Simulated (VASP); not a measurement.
Method: LDA (Ceperley-Alder, Perdew-Zunger), VASP's LDA PAW potentials (set 64) (plane waves; VASP 6.6.1).

A VASP calculation is set up with these files.

### POSCAR
```
TlBr
1.0
  3.8425126900   0.0000000000   0.0000000000
  0.0000000000   3.8425126900   0.0000000000
  0.0000000000   0.0000000000   3.8425126900
Tl Br
1 1
Cart
  0.0000000000   0.0000000000   0.0000000000
  1.9212563450   1.9212563450   1.9212563450
```

INCAR:
```
ENCUT = 400   # plane-wave cut-off (eV)
SIGMA = 0.01
LMAXMIX = 4   # l cut-off of mixed one-centre charges
LREAL = .False.   # projection in real space or not
EDIFF = 1E-8   # SCF stop (eV)
LASPH = .True.
IBRION = 8
NSW = 1   # most ionic steps
LCHARG = .False.
PREC = Accurate
SYSTEM = TlBr
NELM = 100
LWAVE = .False.
ISMEAR = 0
LEPSILON = .True.
ALGO = Normal   # blocked Davidson
```

File KPOINTS:
```
Automatic mesh
0
Gamma
10 10 10
0 0 0
```

POTCAR, in this order: Tl_d Br (LDA.64 set). Program: vasp_std.

The run wrote:

File OUTCAR:
```


 HEAD OF MICROSCOPIC STATIC DIELECTRIC TENSOR (INDEPENDENT PARTICLE, excluding Hartree and local field effects)
 ------------------------------------------------------
           7.968606    -0.000000    -0.000000
           0.000000     7.968606    -0.000000
          -0.000000     0.000000     7.968606
 ------------------------------------------------------

 MACROSCOPIC STATIC DIELECTRIC TENSOR (including local field effects in DFT)
 ------------------------------------------------------
           7.270279    -0.000000     0.000000
          -0.000000     7.270279     0.000000
          -0.000000     0.000000     7.270279
 ------------------------------------------------------

 PIEZOELECTRIC TENSOR (including local field effects)  for field in x, y, z        (e  Angst)
          XX          YY          ZZ          XY          YZ          ZX
  --------------------------------------------------------------------------------
  x     0.00000     0.00000     0.00000     0.00000     0.00000     0.00000
  y     0.00000     0.00000     0.00000     0.00000     0.00000     0.00000
  z     0.00000     0.00000     0.00000     0.00000     0.00000     0.00000

 PIEZOELECTRIC TENSOR (including local field effects)  for field in x, y, z        (C/m^2)
          XX          YY          ZZ          XY          YZ          ZX
  --------------------------------------------------------------------------------
  x     0.00000     0.00000     0.00000     0.00000     0.00000     0.00000
  y     0.00000     0.00000     0.00000     0.00000     0.00000     0.00000
  z     0.00000     0.00000     0.00000     0.00000     0.00000     0.00000

 BORN EFFECTIVE CHARGES (including local field effects) (in |e|, cummulative output)
 ---------------------------------------------------------------------------------
 ion    1
    1     2.24028     0.00000     0.00000
    2    -0.00000     2.24028     0.00000
    3     0.00000     0.00000     2.24028
 ion    2
    1    -2.24028    -0.00000     0.00000
    2     0.00000    -2.24028     0.00000
    3     0.00000     0.00000    -2.24028

   1 f  =    1.424830 THz     8.952470 2PiTHz   47.527210 cm-1     5.892620 meV

   2 f  =    1.424830 THz     8.952470 2PiTHz   47.527210 cm-1     5.892620 meV

   3 f  =    1.424830 THz     8.952470 2PiTHz   47.527210 cm-1     5.892620 meV

   4 f/i=    0.021292 THz     0.133782 2PiTHz    0.710227 cm-1     0.088057 meV

   5 f/i=    0.021292 THz     0.133782 2PiTHz    0.710227 cm-1     0.088057 meV

   6 f/i=    0.021292 THz     0.133782 2PiTHz    0.710227 cm-1     0.088057 meV

 MACROSCOPIC STATIC DIELECTRIC TENSOR IONIC CONTRIBUTION
 ------------------------------------------------------
          34.030111    -0.000000    -0.000000
          -0.000000    34.030111    -0.000000
          -0.000000    -0.000000    34.030111
 ------------------------------------------------------

 ELASTIC MODULI CONTR FROM IONIC RELAXATION (kBar)
 Direction    XX          YY          ZZ          XY          YZ          ZX
 --------------------------------------------------------------------------------
 XX           0.0000      0.0000      0.0000      0.0000      0.0000      0.0000
 YY           0.0000      0.0000      0.0000      0.0000      0.0000      0.0000
 ZZ           0.0000      0.0000      0.0000      0.0000      0.0000      0.0000
 XY           0.0000      0.0000      0.0000      0.0000      0.0000      0.0000
 YZ           0.0000      0.0000      0.0000      0.0000      0.0000      0.0000
 ZX           0.0000      0.0000      0.0000      0.0000      0.0000      0.0000
 --------------------------------------------------------------------------------

 PIEZOELECTRIC TENSOR IONIC CONTR  for field in x, y, z        (C/m^2)
          XX          YY          ZZ          XY          YZ          ZX
  --------------------------------------------------------------------------------
  x     0.00000     0.00000     0.00000     0.00000     0.00000     0.00000
  y     0.00000     0.00000     0.00000     0.00000     0.00000     0.00000
  z     0.00000     0.00000     0.00000     0.00000     0.00000     0.00000
```
(Selected blocks of OUTCAR.)

The dielectric response may not be converged in the k-mesh; for small gaps it tends to come out too large.

The compound is TlBr in the CsCl type structure. It was relaxed first, which changed the volume by -11 %.
